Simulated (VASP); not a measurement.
VASP runs on HfN (rock salt) share one base input (PBEsol GGA, plane waves, VASP's PBE PAW potentials (set 64)) and change the settings named in each case.

File POSCAR:
```
HfN
1
    0.0000000000     2.2600000000     2.2600000000
    2.2600000000     0.0000000000     2.2600000000
    2.2600000000     2.2600000000     0.0000000000
Hf N
1 1
Direct
  0.0000000000   0.0000000000   0.0000000000
  0.5000000000   0.5000000000   0.5000000000
```

### INCAR
```
ALGO=Normal
EDIFF=1E-7
ENCUT=700
GGA=PS
ISIF=2
ISMEAR=1
LASPH=.True.
LCHARG=.False.
LMAXMIX=6
LREAL=.False.
LWAVE=.False.
NELM=100
PREC=Accurate
SIGMA=0.1
SYSTEM=HfN
```

**KPOINTS**
```
K-points
0
gamma
  12 12 12
0 0 0
```

POTCAR, in this order: Hf_pv N (PBE.64 set). Program: vasp_std.

```json
[
 {"change": "base run", "E (eV/atom)": "-11.5003", "P (GPa)": "-5.76", "−TS (eV)": "0.0005", "electronic steps": "14"},
 {"change": "NBANDS = 9, NEDOS = 601", "E (eV/atom)": "-11.4992", "P (GPa)": "-5.73", "−TS (eV)": "0.0003", "electronic steps": "17"},
 {"change": "NBANDS = 10, NEDOS = 601", "E (eV/atom)": "-11.5003", "P (GPa)": "-5.76", "−TS (eV)": "0.0005", "electronic steps": "14"},
 {"change": "NBANDS = 12, NEDOS = 601", "E (eV/atom)": "-11.5003", "P (GPa)": "-5.76", "−TS (eV)": "0.0005", "electronic steps": "14"},
 {"change": "NBANDS = 16, NEDOS = 601", "E (eV/atom)": "-11.5003", "P (GPa)": "-5.76", "−TS (eV)": "0.0005", "electronic steps": "14"},
 {"change": "NBANDS = 24, NEDOS = 601", "E (eV/atom)": "-11.5003", "P (GPa)": "-5.76", "−TS (eV)": "0.0005", "electronic steps": "13"},
 {"change": "NBANDS = 40, NEDOS = 601", "E (eV/atom)": "-11.5003", "P (GPa)": "-5.76", "−TS (eV)": "0.0005", "electronic steps": "13"},
 {"change": "NBANDS = 72, NEDOS = 601", "E (eV/atom)": "-11.5003", "P (GPa)": "-5.76", "−TS (eV)": "0.0005", "electronic steps": "12"},
 {"change": "NBANDS = 136, NEDOS = 601", "E (eV/atom)": "-11.5003", "P (GPa)": "-5.76", "−TS (eV)": "0.0005", "electronic steps": "13"}
]
```

The compound is HfN in the rock salt structure. The cell was not relaxed at this level. The electron count is odd and the run is not spin-polarised, which forces a metal.
